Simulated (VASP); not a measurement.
Data:

```xyz
5
Lattice="1.9627 -3.3995 0.0000 1.9627 3.3995 0.0000 0.0000 0.0000 6.0856" Properties=species:S:1:pos:R:3 pbc="T T T"
La     1.9627     1.1332     1.4921
La     1.9627    -1.1332     4.5935
O      0.0000     0.0000     6.0856
O      1.9627     1.1332     3.9320
O      1.9627    -1.1332     2.1536
```

Level of theory: optB86b-vdW, VASP's PBE PAW potentials (set 64) (plane waves; VASP). Run with 520 eV cut-off, 7×7×4 Γ-centred mesh, tetrahedra with Blöchl corrections, potentials La O.

The cores are frozen, which limits the accuracy of field gradients.

Problem. Give the principal components of the electric field gradient (V/Å²) and the asymmetry η at each nucleus.

Solution. 
| atom | Vxx | Vyy | Vzz | η |
|---|---|---|---|---|
| La1 | -59.6 | -59.6 | 119.2 | 0.00 |
| La2 | -59.6 | -59.6 | 119.2 | 0.00 |
| O3 | 4.4 | 4.4 | -8.9 | 0.00 |
| O4 | -4.4 | -4.4 | 8.8 | 0.00 |
| O5 | -4.4 | -4.4 | 8.8 | 0.00 |

The compound is La2O3 in the a-type structure. It was relaxed first.
